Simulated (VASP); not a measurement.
# SO₂F₂: screened Coulomb integrals of an active space by constrained RPA

SO₂F₂, molecule in box, 5 atoms in the cell. PBE, constrained RPA for the effective Coulomb interaction; PAW potentials O_GW, S_GW, F_GW (PBE set).

Target states: HOMO-1 to LUMO+1; Empty bands asked for: 150; Cutoff of the response function (eV): 100.

## Input

INCAR.step1:
```
SYSTEM = SO2F2
ENCUT    = 420            ! plane-wave cutoff, eV
PREC     = Accurate       ! precision mode
ISMEAR   = -1             ! smearing method
SIGMA    = 0.02           ! smearing width, eV
LASPH    = .TRUE.         ! aspherical terms in the spheres
EDIFF    = 1E-7           ! SCF threshold, eV
GGA      = PE             ! functional
ALGO     = Normal         ! electronic algorithm
NELM     = 150            ! most SCF steps
LWAVE    = .TRUE.         ! write WAVECAR
LCHARG   = .FALSE.        ! write CHGCAR
```

INCAR.step2, as INCAR.step1 but for:
```
- ALGO = Normal
- NELM = 150
+ ALGO = Exact
+ NELM = 1
+ NBANDS = 166
+ LOPTICS = .TRUE.
```

INCAR.step3:
```
ENCUT = 420
PREC = Accurate
ISMEAR = -1
SIGMA = 0.02
LASPH = T
GGA = PE
ALGO = CRPA
NBANDS = 168
ENCUTGW = 100
PRECFOCK = Fast
LOCALIZED_BASIS = BLOCH
LWAVE = F
LCHARG = F
NCRPA_BANDS = 15 16 17 18
NTARGET_STATES = 15 16 17 18
```

KPOINTS:
```
k-points
0
Gamma
  1 1 1
```

POSCAR:
```
SO2F2
1.0
    7.7700000000      0.0000000000      0.0000000000
    0.0000000000      7.7400000000      0.0000000000
    0.0000000000      0.0000000000      7.7600000000
O S F
2 1 2
Direct
    0.4507657700      0.4471705400      0.6455605600
    0.6461068200      0.3552971600      0.4083956100
    0.5098519900      0.4541731300      0.4747100500
    0.3538931800      0.4321188700      0.3544394400
    0.5430180200      0.6447028400      0.4286662400
```

Commands (each step's output is kept before the next begins):
```
cat potpaw_PBE.64/O_GW/POTCAR potpaw_PBE.64/S_GW/POTCAR potpaw_PBE.64/F_GW/POTCAR > POTCAR
cp INCAR.step1 INCAR
mpirun -np 4 vasp_std > vasp.out
cp INCAR.step2 INCAR
mpirun -np 4 vasp_std > vasp.out
cp INCAR.step3 INCAR
mpirun -np 4 vasp_std > vasp.out
```

## Result

- Screened Coulomb integral, mean over all pairs of target states (eV): 7.62
- Bare Coulomb integral, mean over all pairs (eV): 9.58
- Screened exchange between different states, mean (eV): 0.36
- Bare exchange between different states, mean (eV): 0.61

Screened density-density integrals (eV):

| State | 1 | 2 | 3 | 4 |
|---|---|---|---|---|
| 1 | 9.17 | 8.50 | 6.52 | 8.31 |
| 2 | 8.50 | 9.36 | 6.50 | 7.95 |
| 3 | 6.52 | 6.50 | 5.95 | 6.63 |
| 4 | 8.31 | 7.95 | 6.63 | 8.66 |

Screened exchange integrals (eV):

| State | 1 | 2 | 3 | 4 |
|---|---|---|---|---|
| 1 | 9.17 | 0.42 | 0.13 | 0.83 |
| 2 | 0.42 | 9.36 | 0.14 | 0.14 |
| 3 | 0.13 | 0.14 | 5.95 | 0.50 |
| 4 | 0.83 | 0.14 | 0.50 | 8.66 |

Bare density-density integrals (eV):

| State | 1 | 2 | 3 | 4 |
|---|---|---|---|---|
| 1 | 12.21 | 11.62 | 7.67 | 10.33 |
| 2 | 11.62 | 12.69 | 7.63 | 9.96 |
| 3 | 7.67 | 7.63 | 6.95 | 8.01 |
| 4 | 10.33 | 9.96 | 8.01 | 11.08 |

Limits: the cutoff lies under the usual one of these potentials, so the numbers hold a basis-set error; the molecule sits in a small periodic box, and no larger one was tried.

VASP 6.6.1 took 299 s on 4 cores (AMD EPYC 9R45 (Zen 5)), a shared host.
